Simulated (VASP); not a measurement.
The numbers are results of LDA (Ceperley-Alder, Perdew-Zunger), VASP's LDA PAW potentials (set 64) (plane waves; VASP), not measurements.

VASP ran on this input.

KPOINTS:
```
Automatic mesh
0
Gamma
8 8 6
0 0 0
```

### INCAR
```
SYSTEM  =  MnIr
PREC  =  Accurate; ENCUT  =  300; LREAL  =  F
LASPH  =  T
EDIFF  =  1E-6; NELM  =  100; ALGO  =  Normal
LMAXMIX  =  6
ISMEAR  =  -1; SIGMA  =  0.136
MAGMOM  =  4.0 0.0
ISPIN  =  2
ISIF  =  2
LWAVE  =  F; LCHARG  =  F; LORBIT  =  11
```

File POSCAR:
```
MnIr
1
    2.6411920000     0.0000000000     0.0000000000
    0.0000000000     2.6411920000     0.0000000000
    0.0000000000     0.0000000000     3.5297970000
Mn Ir
1 1
Direct
  0.5000000000   0.5000000000   0.5000000000
  0.0000000000   0.0000000000   0.0000000000
```

POTCAR, in this order: Mn_pv Ir (LDA.64 set). Program: vasp_std.

Output of the run:

File OSZICAR:
```
       N       E                     dE             d eps       ncg     rms          rms(c)
DAV:   1     0.134857450817E+03    0.13486E+03   -0.93058E+03  4416   0.108E+03
DAV:   2    -0.177528372146E+02   -0.15261E+03   -0.14699E+03  4182   0.334E+02
DAV:   3    -0.220500326353E+02   -0.42972E+01   -0.42574E+01  4609   0.663E+01
DAV:   4    -0.220971124176E+02   -0.47080E-01   -0.47065E-01  4855   0.651E+00
DAV:   5    -0.220981290090E+02   -0.10166E-02   -0.10166E-02  4627   0.973E-01    0.245E+01
DAV:   6    -0.249249427769E+02   -0.28268E+01   -0.36760E+01  4249   0.595E+01    0.253E+01
DAV:   7    -0.212261966454E+02    0.36987E+01   -0.37202E+01  4579   0.601E+01    0.785E+00
DAV:   8    -0.207649717781E+02    0.46122E+00   -0.20500E+00  4342   0.138E+01    0.287E+00
DAV:   9    -0.207802528849E+02   -0.15281E-01   -0.58564E-02  4333   0.241E+00    0.928E-01
DAV:  10    -0.207752841974E+02    0.49687E-02   -0.13165E-02  4861   0.873E-01    0.588E-01
DAV:  11    -0.207751586524E+02    0.12555E-03   -0.40865E-03  4728   0.550E-01    0.312E-01
DAV:  12    -0.207761588826E+02   -0.10002E-02   -0.37008E-03  5062   0.434E-01    0.209E-01
DAV:  13    -0.207764435550E+02   -0.28467E-03   -0.34565E-04  5001   0.137E-01    0.184E-01
DAV:  14    -0.207776936106E+02   -0.12501E-02   -0.11810E-02  4537   0.899E-01    0.141E-01
DAV:  15    -0.207782208224E+02   -0.52721E-03   -0.38135E-03  4880   0.486E-01    0.959E-02
DAV:  16    -0.207783975066E+02   -0.17668E-03   -0.56790E-04  5125   0.168E-01    0.681E-02
DAV:  17    -0.207785865427E+02   -0.18904E-03   -0.34113E-03  4582   0.458E-01    0.696E-02
DAV:  18    -0.207786737100E+02   -0.87167E-04   -0.81108E-04  4964   0.218E-01    0.411E-02
DAV:  19    -0.207787046183E+02   -0.30908E-04   -0.23422E-04  4974   0.110E-01    0.229E-02
DAV:  20    -0.207787144789E+02   -0.98605E-05   -0.49019E-05  4971   0.470E-02    0.130E-02
DAV:  21    -0.207787184636E+02   -0.39847E-05   -0.92887E-05  4539   0.746E-02    0.111E-02
DAV:  22    -0.207787203488E+02   -0.18853E-05   -0.12534E-05  4110   0.261E-02    0.556E-03
DAV:  23    -0.207787207753E+02   -0.42646E-06   -0.46103E-06  2345   0.154E-02
   1 F= -.20778721E+02 E0= -.20699044E+02  d E =-.159353E+00  mag=     0.0004
```

**OUTCAR**
```
------------------------ aborting loop because EDIFF is reached ----------------------------------------
  FORCE on cell =-STRESS in cart. coord.  units (eV):
  Direction    XX          YY          ZZ          XY          YZ          ZX
  --------------------------------------------------------------------------------------
  Total       -1.4733513     -1.4733513     -0.0857367      0.0000000      0.0000000      0.0000000
  in kB      -95.8665750    -95.8665750     -5.5786314      0.0000000      0.0000000      0.0000000
  external PRESSURE =     -65.7705938 kB  Pullay stress =       0.0000000 kB
  volume of cell :       24.62
      direct lattice vectors                 reciprocal lattice vectors
     2.641192000  0.000000000  0.000000000     0.378616928  0.000000000  0.000000000
     0.000000000  2.641192000  0.000000000     0.000000000  0.378616928  0.000000000
     0.000000000  0.000000000  3.529797000     0.000000000  0.000000000  0.283302411
 POSITION                                       TOTAL-FORCE (eV/Angst)
 -----------------------------------------------------------------------------------
      1.32060      1.32060      1.76490         0.000000      0.000000      0.000000
      0.00000      0.00000      0.00000         0.000000      0.000000      0.000000
 -----------------------------------------------------------------------------------
    total drift:                                0.000000      0.000000      0.000000
  FREE ENERGIE OF THE ION-ELECTRON SYSTEM (eV)
  ---------------------------------------------------
  free  energy   TOTEN  =       -20.7787207753 eV

  energy  without entropy=      -20.6193680769  energy(sigma->0) =      -20.69904443

 total charge

# of ion       s       p       d       tot
------------------------------------------
    1        0.374   6.379   5.157  11.910
    2        0.768   0.811   7.026   8.605
--------------------------------------------------
tot          1.142   7.190  12.183  20.515

 magnetization (x)

# of ion       s       p       d       tot
------------------------------------------
    1        0.000   0.000   0.001   0.002
    2       -0.000  -0.000  -0.000  -0.000
--------------------------------------------------
tot         -0.000  -0.000   0.001   0.001
```
(Selected blocks of OUTCAR.)

### OUTCAR
```
 val. band max:       10.3874851633   @ k =   0.2500   0.1250   0.0000

 cond. band min:      10.4313162355   @ k =   0.0000   0.0000   0.1667


 Fermi energy:        10.4311985992

 spin component 1

 k-point     1 :       0.0000    0.0000    0.0000
  band No.  band energies     occupation
      1     -37.3162      1.00000
      2     -37.1233      1.00000
      3     -37.1233      1.00000
      4       0.3894      1.00000
      5       3.7509      1.00000
      6       3.8263      1.00000
      7       7.7857      1.00000
      8       7.7857      1.00000
      9       8.9387      0.99998
     10       9.9017      0.98003
     11      10.6692      0.14807
     12      11.8528      0.00003
     13      12.2965      0.00000
     14      12.2965      0.00000
     15      13.9488      0.00000
     16      23.2936      0.00000
     17      23.2936      0.00000

 k-point     2 :       0.1250    0.0000    0.0000
  band No.  band energies     occupation
      1     -37.3150      1.00000
      2     -37.1580      1.00000
      3     -37.1206      1.00000
      4       0.8492      1.00000
      5       3.9702      1.00000
      6       4.2227      1.00000
      7       7.4837      1.00000
      8       7.9442      1.00000
      9       9.0614      0.99996
     10       9.6736      0.99621
     11      10.6405      0.17670
     12      10.7904      0.06653
     13      11.4128      0.00073
     14      12.1249      0.00000
     15      15.9443      0.00000
     16      21.3260      0.00000
     17      23.9333      0.00000

 k-point     3 :       0.2500    0.0000    0.0000
  band No.  band energies     occupation
      1     -37.3101      1.00000
      2     -37.2409      1.00000
      3     -37.1144      1.00000
      4       2.0267      1.00000
      5       4.5187      1.00000
      6       5.3230      1.00000
      7       6.7381      1.00000
      8       8.3998      1.00000
      9       9.0851      0.99995
...
```

At this cut-off the stress carries a Pulay error, which pulls relaxed volumes low. The moment set on Mn vanished during the run, so these results are for a non-magnetic state. MnIr is an antiferromagnet, an order that this cell with a single Mn atom cannot hold. Unless said otherwise, spin-orbit coupling is left out, though it shifts the bands of the heavy elements here.

The structure comes from a measured MnIr entry (P4/mmm) of the Crystallography Open Database, whose conditions weren't checked. The cell was not relaxed at this level: the entry's lattice was scaled by 0.98, which makes its volume 5.9 % smaller.
